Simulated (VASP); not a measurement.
Computed with LDA (Ceperley-Alder, Perdew-Zunger), VASP's LDA PAW potentials (set 64) (plane waves; VASP).

A VASP calculation is set up with these files.

### POSCAR
```
TlCl
1
    3.6953272533     0.0000000000    -0.0000000000
   -0.0000000000     3.6953272533     0.0000000000
    0.0000000000     0.0000000000     3.6953272533
Tl Cl
1 1
Direct
  0.0000000000   0.0000000000   0.0000000000
  0.5000000000   0.5000000000   0.5000000000
```

**INCAR**
```
LASPH=.True.   # aspherical one-centre terms
SIGMA=0.05
EDIFF=1E-6   # SCF stop (eV)
NELM=100   # most electronic steps
IBRION=2
EDIFFG=-0.01   # ionic stop
PREC=Accurate
SYSTEM=TlCl
ISMEAR=0   # Gaussian
LCHARG=.False.
LWAVE=.False.
LREAL=.False.
ALGO=Normal   # blocked Davidson
LMAXMIX=4   # l cut-off of mixed one-centre charges
ISIF=3   # ions, shape and volume
ENCUT=400
NSW=60   # most ionic steps
```

### KPOINTS
```
Automatic mesh
0
Gamma
7 7 7
0 0 0
```

POTCAR, in this order: Tl_d Cl (LDA.64 set). Program: vasp_std.

What VASP printed:

File OSZICAR:
```
       N       E                     dE             d eps       ncg     rms          rms(c)
DAV:   1     0.792414714259E+02    0.79241E+02   -0.91733E+03   608   0.103E+03
DAV:   2    -0.453113543511E+01   -0.83773E+02   -0.80914E+02   728   0.225E+02
DAV:   3    -0.728020459718E+01   -0.27491E+01   -0.27446E+01   596   0.382E+01
DAV:   4    -0.730019029836E+01   -0.19986E-01   -0.19985E-01   674   0.384E+00
DAV:   5    -0.730044593198E+01   -0.25563E-03   -0.25563E-03   650   0.414E-01    0.402E+00
DAV:   6    -0.703108765597E+01    0.26936E+00   -0.57057E-01   614   0.486E+00    0.261E+00
DAV:   7    -0.701111174250E+01    0.19976E-01   -0.90627E-02   602   0.174E+00    0.141E+00
DAV:   8    -0.700729417637E+01    0.38176E-02   -0.13144E-02   602   0.904E-01    0.183E-01
DAV:   9    -0.700703498364E+01    0.25919E-03   -0.10264E-03   656   0.220E-01    0.667E-02
DAV:  10    -0.700705899690E+01   -0.24013E-04   -0.16569E-04   578   0.821E-02    0.233E-02
DAV:  11    -0.700705537809E+01    0.36188E-05   -0.12972E-05   626   0.295E-02    0.134E-02
DAV:  12    -0.700705531945E+01    0.58645E-07   -0.21554E-06   558   0.111E-02
   1 F= -.70070553E+01 E0= -.70070553E+01  d E =-.700706E+01
```

### OUTCAR
```
------------------------ aborting loop because EDIFF is reached ----------------------------------------
  FORCE on cell =-STRESS in cart. coord.  units (eV):
  Direction    XX          YY          ZZ          XY          YZ          ZX
  --------------------------------------------------------------------------------------
  Total       -0.0187150     -0.0187150     -0.0187150      0.0000000      0.0000000      0.0000000
  in kB       -0.5942125     -0.5942125     -0.5942125      0.0000000      0.0000000      0.0000000
  external PRESSURE =      -0.5942125 kB  Pullay stress =       0.0000000 kB
  volume of cell :       50.46
      direct lattice vectors                 reciprocal lattice vectors
     3.695327253  0.000000000  0.000000000     0.270612027  0.000000000  0.000000000
     0.000000000  3.695327253  0.000000000     0.000000000  0.270612027  0.000000000
     0.000000000  0.000000000  3.695327253     0.000000000  0.000000000  0.270612027
  FREE ENERGIE OF THE ION-ELECTRON SYSTEM (eV)
  ---------------------------------------------------
  free  energy   TOTEN  =        -7.0070553194 eV

  energy  without entropy=       -7.0070553194  energy(sigma->0) =       -7.00705532

 reached required accuracy - stopping structural energy minimisation
```
(Selected blocks of OUTCAR.)

File OUTCAR:
```
 val. band max:        3.5624610070   @ k =   0.4286   0.0000   0.0000

 cond. band min:       5.7721954833   @ k =   0.4286   0.0000   0.0000


 Fermi energy:         3.7869480966

 k-point     1 :       0.0000    0.0000    0.0000
  band No.  band energies     occupation
      1     -10.6292      2.00000
      2      -6.4100      2.00000
      3      -6.4100      2.00000
      4      -6.0693      2.00000
      5      -6.0693      2.00000
      6      -6.0693      2.00000
      7      -1.1508      2.00000
      8       1.7302      2.00000
      9       1.7302      2.00000
     10       1.7302      2.00000
     11      11.1325      0.00000
     12      11.1325      0.00000
     13      11.8806      0.00000
     14      11.8806      0.00000

 k-point     2 :       0.1429    0.0000    0.0000
  band No.  band energies     occupation
      1     -10.5632      2.00000
      2      -6.4055      2.00000
      3      -6.3650      2.00000
      4      -6.0934      2.00000
      5      -6.0934      2.00000
      6      -6.0671      2.00000
      7      -1.4514      2.00000
      8       1.8314      2.00000
      9       1.8314      2.00000
     10       1.9849      2.00000
     11       9.7388      0.00000
     12      11.2414      0.00000
     13      11.5423      0.00000
     14      11.5423      0.00000

 k-point     3 :       0.2857    0.0000    0.0000
  band No.  band energies     occupation
      1     -10.4060      2.00000
      2      -6.3953      2.00000
      3      -6.2705      2.00000
      4      -6.1466      2.00000
      5      -6.1466      2.00000
      6      -6.0622      2.00000
      7      -2.0326      2.00000
      8       2.0710      2.00000
      9       2.0710      2.00000
     10       2.6422      2.00000
     11       7.5929      0.00000
     12      10.8088      0.00000
     13      10.8088      0.00000
     14      11.5365      0.00000

 k-point     4 :       0.4286    0.0000    0.0000
  band No.  band energies     occupation
...
```

Unless said otherwise, spin-orbit coupling is left out, though it shifts the bands of the heavy elements here.

The compound is TlCl in the CsCl type structure. It was relaxed first, which changed the volume by -11 %. The start is the result of an earlier pass.
